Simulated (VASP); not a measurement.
Level of theory: RPA correlation on PBE orbitals, VASP's PBE PAW potentials (set 64) (plane waves; VASP 6.6.1).

VASP input:

### INCAR
```
# general
SYSTEM   =  Al
PREC     =  Normal
ENCUT    =  350
LREAL    =  F
LASPH    =  T
NBANDS   =  283

# electronic loop
ALGO     =  ACFDT

# smearing
ISMEAR   =  -1
SIGMA    =  0.1

# functional
GGA      =  PE

# output
LWAVE    =  F
LCHARG   =  F

# other
NOMEGA   =  16
ENCUTGW  =  220
```

File POSCAR:
```
Al
1
    0.0000000000     2.0776210000     2.0776210000
    2.0776210000     0.0000000000     2.0776210000
    2.0776210000     2.0776210000     0.0000000000
Al
1
Direct
  0.0000000000   0.0000000000   0.0000000000
```

File KPOINTS:
```
Automatic mesh
0
Gamma
8 8 8
0 0 0
```

POTCAR, in this order: Al_GW (PBE.64 set). Program: vasp_std. Read from the step before: WAVECAR. No WAVEDER was found, which VASP accepts for metals.

The resulting files:

File OSZICAR:
```
energies w=
    0.000    0.038    0.000    0.123    0.000    0.234    0.000    0.399
    0.000    0.660    0.000    1.086    0.000    1.802    0.000    3.024
    0.000    5.150    0.000    8.918    0.000   15.735    0.000   28.354
    0.000   52.375    0.000   99.977    0.000  202.600    0.000  497.596
NQ=   1    0.0000    0.0000    0.0000,
 performed       4004000 updates of chi_q(r,r)
NQ=   2    0.1250    0.0000    0.0000,
 performed       8008000 updates of chi_q(r,r)
NQ=   3    0.2500    0.0000    0.0000,
 performed      12012000 updates of chi_q(r,r)
NQ=   4    0.3750    0.0000    0.0000,
 performed      16016000 updates of chi_q(r,r)
NQ=   5    0.5000    0.0000    0.0000,
 performed      20020000 updates of chi_q(r,r)
NQ=   6    0.1250    0.1250    0.0000,
 performed      24024000 updates of chi_q(r,r)
NQ=   7    0.2500    0.1250    0.0000,
 performed      28029000 updates of chi_q(r,r)
NQ=   8    0.3750    0.1250    0.0000,
 performed      32033000 updates of chi_q(r,r)
NQ=   9    0.5000    0.1250    0.0000,
 performed      36040000 updates of chi_q(r,r)
NQ=  10   -0.3750    0.1250    0.0000,
 performed      40045000 updates of chi_q(r,r)
NQ=  11   -0.2500    0.1250    0.0000,
 performed      44050000 updates of chi_q(r,r)
NQ=  12   -0.1250    0.1250    0.0000,
 performed      48055000 updates of chi_q(r,r)
NQ=  13    0.2500    0.2500    0.0000,
 performed      52059000 updates of chi_q(r,r)
NQ=  14    0.3750    0.2500    0.0000,
 performed      56065000 updates of chi_q(r,r)
NQ=  15    0.5000    0.2500    0.0000,
 performed      60073000 updates of chi_q(r,r)
NQ=  16   -0.3750    0.2500    0.0000,
 performed      64080000 updates of chi_q(r,r)
NQ=  17   -0.2500    0.2500    0.0000,
 performed      68087000 updates of chi_q(r,r)
NQ=  18    0.3750    0.3750    0.0000,
 performed      72091000 updates of chi_q(r,r)
NQ=  19    0.5000    0.3750    0.0000,
 performed      76099000 updates of chi_q(r,r)
NQ=  20   -0.3750    0.3750    0.0000,
 performed      80107000 updates of chi_q(r,r)
NQ=  21    0.5000    0.5000    0.0000,
 performed      84113000 updates of chi_q(r,r)
NQ=  22    0.3750    0.2500    0.1250,
 performed      88118000 updates of chi_q(r,r)
NQ=  23    0.5000    0.2500    0.1250,
 performed      92125000 updates of chi_q(r,r)
NQ=  24   -0.3750    0.2500    0.1250,
 performed      96132000 updates of chi_q(r,r)
NQ=  25    0.5000    0.3750    0.1250,
 performed     100139000 updates of chi_q(r,r)
NQ=  26   -0.3750    0.3750    0.1250,
 performed     104146000 updates of chi_q(r,r)
NQ=  27   -0.2500    0.3750    0.1250,
 performed     108154000 updates of chi_q(r,r)
NQ=  28   -0.3750    0.5000    0.1250,
 performed     112162000 updates of chi_q(r,r)
NQ=  29   -0.2500    0.5000    0.2500,
 performed     116171000 updates of chi_q(r,r)
```

### OUTCAR
```


      cutoff energy     smooth cutoff   RPA   correlation   Hartree contr. to MP2
---------------------------------------------------------------------------------
            220.000           176.000       -4.8735111082      -12.6892846182
            209.524           167.619       -4.8689208136      -12.6842893355
            199.547           159.637       -4.8640130013      -12.6789603027
            190.044           152.035       -4.8587645658      -12.6732836808
            180.995           144.796       -4.8531695929      -12.6672655794
            172.376           137.901       -4.8471718464      -12.6608579883
            164.167           131.334       -4.8407824931      -12.6540801861
            156.350           125.080       -4.8339160379      -12.6468478058
  linear regression
  converged value                           -4.9325408153      -12.7524674600
```
(Selected blocks of OUTCAR.)

The mesh is coarse, so the correlation energy is not converged in k-points.

The compound is Al in the fcc structure. This cell is one point of a volume scan, at 1.08 of the reference volume.
